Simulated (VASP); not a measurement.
# Ge (an interface model) in VASP: single point with PBE

Aim: the single point of Ge (an interface model) with PBE.

Program: VASP 6.6.1. These are calculated values, not measurements. Logs are shortened: lines on timing, memory, paths and dates and some standing lists are left out, and cuts for length are marked.

## 1. The cell of the first run

The cell holds layers of an interface, 16 atoms: a = 4.074 Å, b = 4.074 Å, c = 26.611 Å, α = 90.00°, β = 90.00°, γ = 120.00°.

## 2. Single point, PBE

Input file INCAR:

```
PREC = Accurate ; ENCUT = 410
EDIFF = 1E-6 ; ISMEAR = 0
SIGMA = 0.03 ; LREAL = F
LASPH = T ; NELM = 120
ALGO = Normal ; ISIF = 2
LWAVE = F ; LCHARG = F
GGA = PE ; NBANDS = 126
GGA_COMPAT = F
```

Input file KPOINTS:

```
regular mesh
0
Gamma
  6 6 1
```

Input file POSCAR:

```
Ge
1.0
    4.0740338995      0.0000000293      0.0000000000
   -2.0370169751      3.5282168383      0.0000000000
    0.0000000000      0.0000000000     26.6114809941
Ge
16
Direct
    0.0000000000      0.0000000000     -0.0003234780
    0.0000000000      0.0000000000      0.0940733815
    0.3333333333      0.6666666667      0.1253132216
    0.3333333333      0.6666666667      0.2189178099
    0.6666666667      0.3333333333      0.2500202228
    0.6666666667      0.3333333333      0.3437296807
    0.0000000000      0.0000000000      0.3748320936
    0.0000000000      0.0000000000      0.4684366819
    0.3333333333      0.6666666667      0.4996765220
    0.3333333333      0.6666666667      0.5940733815
    0.0000000000      0.0000000000      0.6253132216
    0.0000000000      0.0000000000      0.7189178099
    0.6666666667      0.3333333333      0.7500202228
    0.6666666667      0.3333333333      0.8437296807
    0.3333333333      0.6666666667      0.8748320936
    0.3333333333      0.6666666667      0.9684366819
```

Potentials or basis: VASP PAW PBE potentials, release 64 (Ge_d).

Run with:

```bash
cat potpaw_PBE.64/Ge_d/POTCAR > POTCAR
mpirun -np 1 vasp_std > vasp.out
```

OUTCAR:

```text
PREC = Accurate
   ENCUT = 410
   EDIFF = 1E-6
   ISMEAR = 0
   LREAL = F
   LASPH = T
   NELM = 120
   ISIF = 2
   GGA = PE

 ion  position               nearest neighbor table
   1  0.000  0.000  1.000-  16 2.49  16 2.49  16 2.49   2 2.51
   2  0.000  0.000  0.094-   3 2.49   3 2.49   3 2.49   1 2.51
   3  0.333  0.667  0.125-   4 2.49   2 2.49   2 2.49   2 2.49
   4  0.333  0.667  0.219-   3 2.49   5 2.49   5 2.49   5 2.49
   5  0.667  0.333  0.250-   4 2.49   4 2.49   4 2.49   6 2.49
   6  0.667  0.333  0.344-   7 2.49   7 2.49   7 2.49   5 2.49
[... 8 lines left out ...]
  15  0.333  0.667  0.875-  16 2.49  14 2.49  14 2.49  14 2.49
  16  0.333  0.667  0.968-  15 2.49   1 2.49   1 2.49   1 2.49

  LATTYP: Found a hexagonal cell.
 ALAT       =     4.0740338995
 C/A-ratio  =     6.5319733833

  Lattice vectors:

 A1 = (   4.0740338995,   0.0000000293,   0.0000000000)
 A2 = (  -2.0370169751,   3.5282168383,   0.0000000000)
 A3 = (   0.0000000000,   0.0000000000,  26.6114809941)

Analysis of symmetry for initial positions (statically):
=====================================================================
 Subroutine PRICEL returns:
 Original cell was already a primitive cell.

 Routine SETGRP: Setting up the symmetry group for a
 hexagonal supercell.

 Subroutine GETGRP returns: Found 24 space group operations
 (whereof  6 operations were pure point group operations)
 out of a pool of 24 trial point group operations.

The static configuration has the point symmetry C_3v.
 The point group associated with its full space group is D_6h.

Analysis of symmetry for dynamics (positions and initial velocities):
=====================================================================
 Subroutine PRICEL returns:
 Original cell was already a primitive cell.

 Routine SETGRP: Setting up the symmetry group for a
 hexagonal supercell.

 Subroutine GETGRP returns: Found 24 space group operations
 (whereof  6 operations were pure point group operations)
 out of a pool of 24 trial point group operations.

The dynamic configuration has the point symmetry C_3v.
 The point group associated with its full space group is D_6h.

 Subroutine INISYM returns: Found 24 space group operations
 (whereof  6 operations are pure point group operations),
 and found     1 'primitive' translations

----------------------------------------------------------------------------------------

                                     Primitive cell

  volume of cell :     382.5154

  direct lattice vectors                    reciprocal lattice vectors
     4.074033899  0.000000029  0.000000000     0.245456965  0.141714647  0.000000000
    -2.037016975  3.528216838  0.000000000    -0.000000002  0.283429291  0.000000000
     0.000000000  0.000000000 26.611480994     0.000000000  0.000000000  0.037577766

  length of vectors
     4.074033899  4.074033900 26.611480994     0.283429291  0.283429291  0.037577766

  position of ions in fractional coordinates (direct lattice)
     0.000000000  0.000000000  0.999676522
     0.000000000  0.000000000  0.094073382
     0.333333333  0.666666667  0.125313222
     0.333333333  0.666666667  0.218917810
     0.666666667  0.333333333  0.250020223
     0.666666667  0.333333333  0.343729681
[... 8 lines left out ...]
     0.333333333  0.666666667  0.874832094
     0.333333333  0.666666667  0.968436682

  ion indices of the primitive-cell ions
   primitive index   ion index
                 1           1
                 2           2
                 3           3
                 4           4
                 5           5
                 6           6
[... 8 lines left out ...]
                15          15
                16          16

----------------------------------------------------------------------------------------

 KPOINTS: regular mesh

Automatic generation of k-mesh.
 Grid dimensions read from file:
 generate k-points for:    6    6    1

 Generating k-lattice:

  Cartesian coordinates                     Fractional coordinates (reciprocal lattice)
     0.040909494  0.023619108  0.000000000     0.166666667 -0.000000000  0.000000000
    -0.000000000  0.047238215  0.000000000    -0.000000000  0.166666667  0.000000000
     0.000000000  0.000000000  0.037577766     0.000000000  0.000000000  1.000000000

  Length of vectors
     0.047238215  0.047238215  0.037577766

  Shift w.r.t. Gamma in fractional coordinates (k-lattice)
     0.000000000  0.000000000  0.000000000

 Subroutine IBZKPT returns following result:
 ===========================================

 Found      7 irreducible k-points:

 Following reciprocal coordinates:
            Coordinates               Weight
  0.000000  0.000000  0.000000      1.000000
  0.166667  0.000000  0.000000      6.000000
  0.333333  0.000000  0.000000      6.000000
  0.500000  0.000000  0.000000      3.000000
  0.166667  0.166667  0.000000      6.000000
  0.333333  0.166667  0.000000     12.000000
  0.333333  0.333333  0.000000      2.000000
   k-points           NKPTS =      7   k-points in BZ     NKDIM =      7   number of bands    NBANDS=    126
   number of dos      NEDOS =    301   number of ions     NIONS =     16
   total plane-waves  NPLWV = 141120
   dimension x,y,z NGX =    28 NGY =   28 NGZ =  180
   dimension x,y,z NGXF=    56 NGYF=   56 NGZF=  360
   ions per type =              16
   NGX,Y,Z   is equivalent  to a cutoff of  11.43, 11.43, 11.24 a.u.
   NGXF,Y,Z  is equivalent  to a cutoff of  22.85, 22.85, 22.49 a.u.
 SYSTEM =  unknown system
   PREC   = accura    normal or accurate (medium, high low for compatibility)
   ISTART =      0    job   : 0-new  1-cont  2-samecut
   ICHARG =      2    charge: 1-file 2-atom 10-const
   ISPIN  =      1    spin polarized calculation?
   LNONCOLLINEAR =      F non collinear calculations
   LSORBIT =      F    spin-orbit coupling
   LASPH  =      T    aspherical Exc in radial PAW
   ENCUT  =  410.0 eV  30.13 Ry    5.49 a.u.   6.73  6.73 43.94*2*pi/ulx,y,z
   NELM   =    120;   NELMIN=  2; NELMDL= -5     # of ELM steps
   EDIFF  = 0.1E-05   stopping-criterion for ELM
   LREAL  =      F    real-space projection
[... 7 lines left out ...]
   TEBEG  =    0.0;   TEEND  =   0.0 temperature during run
   PSTRESS=    0.0 pullay stress
   NELECT =     224.0000    total number of electrons
   NUPDOWN=      -1.0000    fix difference up-down
   EMIN   =  10.00;   EMAX   =-10.00  energy-range for DOS
   EFERMI =   0.00;   METHOD = LEGACY
   ISMEAR =     0;   SIGMA  =   0.03  broadening in eV -4-tet -1-fermi 0-gaus
   EFERMI_NEDOS =   21; number of points for ismear=-14 and -15
   IALGO  =     38    algorithm
   IMIX   =      4    mixing-type and parameters
     AMIX     =   0.40;   BMIX     =  1.00
     AMIX_MAG =   1.60;   BMIX_MAG =  1.00
  volume/ion in A,a.u.               =      23.91       161.33
  Fermi-wavevector in a.u.,A,eV,Ry     =   1.369644  2.588253 25.523523  1.875926
  Thomas-Fermi vector in A             =   2.495501
   LORBIT       =      0    0 simple, 1 ext, 2 COOP (PROOUT), +10 PAW based schemes
   GGA     = PE    functional components
   LHFCALC =     F    Hartree Fock is set to
   AEXX    =    0.0000 exact exchange contribution
   IVDW    =     0    specifies the selected vdW correction
   LEPSILON=     F    determine dielectric tensor
   LRPA    =     F    only Hartree local field effects (RPA)
 non-spin polarized calculation
 Gauss-broadening in eV      SIGMA  =   0.03
  energy-cutoff  :      410.00
  volume of cell :      382.52
 maximum number of plane-waves:      7251
 NGX is ok and might be reduce to    28
   NGX = 13   NGY = 13   NGZ = 87

 number of electron     224.0000081 magnetization

 Free energy of the ion-electron system (eV)
  ---------------------------------------------------
  ext. energy  EPLUGINS =         0.00000000
  ---------------------------------------------------
  free energy    TOTEN  =       -72.04569481 eV

  energy without entropy =      -72.04444264  energy(sigma->0) =      -72.04506872

 E-fermi :   4.4878     XC(G=0):  -9.6647

 val. band max:        4.4838624583   @ k =   0.0000   0.0000   0.0000
 cond. band min:       4.5089629383   @ k =   0.0000   0.0000   0.0000
 fundamental gap:      0.0251004800
 Fermi energy:         4.4878197930

 k-point     1 :       0.0000    0.0000    0.0000
  band No.  band energies     occupation
      1     -20.2903      2.00000
      2     -20.2903      2.00000
      3     -20.2902      2.00000
      4     -20.2902      2.00000
      5     -20.2830      2.00000
      6     -20.2830      2.00000
[... 116 lines left out ...]
    123       7.0685      0.00000
    124       7.2663      0.00000

 k-point     2 :       0.1667    0.0000    0.0000
  band No.  band energies     occupation
      1     -20.3034      2.00000
      2     -20.3024      2.00000
      3     -20.2955      2.00000
      4     -20.2953      2.00000
      5     -20.2924      2.00000
      6     -20.2879      2.00000
[... 116 lines left out ...]
    123       7.5356      0.00000
    124       7.5504      0.00000

 k-point     3 :       0.3333    0.0000    0.0000
  band No.  band energies     occupation
      1     -20.3118      2.00000
      2     -20.3098      2.00000
      3     -20.2997      2.00000
      4     -20.2995      2.00000
      5     -20.2991      2.00000
      6     -20.2938      2.00000
[... 116 lines left out ...]
    123       7.3881      0.00000
    124       7.5364      0.00000

 k-point     4 :       0.5000    0.0000    0.0000
  band No.  band energies     occupation
      1     -20.3077      2.00000
      2     -20.3066      2.00000
      3     -20.3053      2.00000
      4     -20.3010      2.00000
      5     -20.2999      2.00000
      6     -20.2999      2.00000
[... 116 lines left out ...]
    123       6.8755      0.00000
    124       7.5525      0.00000

 k-point     5 :       0.1667    0.1667    0.0000
  band No.  band energies     occupation
      1     -20.3097      2.00000
      2     -20.3079      2.00000
      3     -20.3034      2.00000
      4     -20.3032      2.00000
      5     -20.2976      2.00000
      6     -20.2970      2.00000
[... 116 lines left out ...]
    123       7.5564      0.00000
    124       7.6141      0.00000

 k-point     6 :       0.3333    0.1667    0.0000
  band No.  band energies     occupation
      1     -20.3111      2.00000
      2     -20.3100      2.00000
      3     -20.3081      2.00000
      4     -20.3074      2.00000
      5     -20.3053      2.00000
      6     -20.3046      2.00000
[... 116 lines left out ...]
    123       7.5422      0.00000
    124       7.8107      0.00000

 k-point     7 :       0.3333    0.3333    0.0000
  band No.  band energies     occupation
      1     -20.3152      2.00000
      2     -20.3152      2.00000
      3     -20.3148      2.00000
      4     -20.3148      2.00000
      5     -20.3080      2.00000
      6     -20.3074      2.00000
[... 116 lines left out ...]
    123       8.4498      0.00000
    124       8.8390      0.00000
 [bands above 124 left out]

------------------------ aborting loop because EDIFF is reached ----------------------------------------

  FORCE on cell =-STRESS in cart. coord.  units (eV):
  Direction    XX          YY          ZZ          XY          YZ          ZX
  --------------------------------------------------------------------------------------
  -------------------------------------------------------------------------------------
  Total       -0.5744604     -0.5744604     -1.2184186     -0.0000000     -0.0000000      0.0000000
  in kB       -2.4061446     -2.4061446     -5.1033828     -0.0000000     -0.0000000      0.0000000
  external PRESSURE =      -3.3052240 kB  Pullay stress =       0.0000000 kB

 VOLUME and BASIS-vectors are now :
 -----------------------------------------------------------------------------
  energy-cutoff  :      410.00
  volume of cell :      382.52
      direct lattice vectors                 reciprocal lattice vectors
     4.074033899  0.000000029  0.000000000     0.245456965  0.141714647  0.000000000
    -2.037016975  3.528216838  0.000000000    -0.000000002  0.283429291  0.000000000
     0.000000000  0.000000000 26.611480994     0.000000000  0.000000000  0.037577766

 POSITION                                       TOTAL-FORCE (eV/Angst)
 -----------------------------------------------------------------------------------
      0.00000      0.00000     26.60287        -0.000000      0.000000     -0.000366
      0.00000      0.00000      2.50343         0.000000      0.000000      0.000366
     -0.00000      2.35214      3.33477         0.000000      0.000000     -0.011442
     -0.00000      2.35214      5.82573         0.000000      0.000000     -0.001798
      2.03702      1.17607      6.65341         0.000000      0.000000      0.002444
      2.03702      1.17607      9.14716        -0.000000      0.000000     -0.002444
[... 8 lines left out ...]
     -0.00000      2.35214     23.28058         0.000000     -0.000000      0.001798
     -0.00000      2.35214     25.77153         0.000000      0.000000      0.011442
 -----------------------------------------------------------------------------------
    total drift:                                0.000006     -0.000000      0.002285

  FREE ENERGIE OF THE ION-ELECTRON SYSTEM (eV)
  ---------------------------------------------------
  free  energy   TOTEN  =       -72.0456948086 eV

  energy  without entropy=      -72.0444426373  energy(sigma->0) =      -72.04506872
```

It took 8.9 min on 1 thread of Oxide Virtual Turin-like, shared host; peak memory 0.38 GiB.

What came out:

```
Free energy            : -72.0457 eV
Pressure               : -0.3 GPa
Largest force          : 0.011 eV/Å
Band gap on the k mesh : 0.03 eV
```

Forces on the atoms (eV/Å):
```
Ge   0.000  0.000  0.000
Ge   0.000  0.000  0.000
Ge   0.000  0.000 -0.011
Ge   0.000  0.000 -0.002
Ge   0.000  0.000  0.002
Ge   0.000  0.000 -0.002
Ge   0.000  0.000  0.002
Ge   0.000  0.000  0.011
Ge   0.000  0.000  0.000
Ge   0.000  0.000  0.000
Ge   0.000  0.000 -0.011
Ge   0.000  0.000 -0.002
Ge   0.000  0.000  0.002
Ge   0.000  0.000 -0.002
Ge   0.000  0.000  0.002
Ge   0.000  0.000  0.011
```

Levels at points of the mesh, in eV from the valence-band top:
```tsv
k point	band 109	band 110	band 111	band 112	band 113	band 114	band 115	band 116
(0.00, 0.00, 0.00)	-0.26	-0.26	-0.08	0.00	0.03	0.03	0.03	0.14
(0.50, 0.00, 0.00)	-1.66	-1.65	-1.58	-1.33	0.18	0.39	0.68	0.96
```
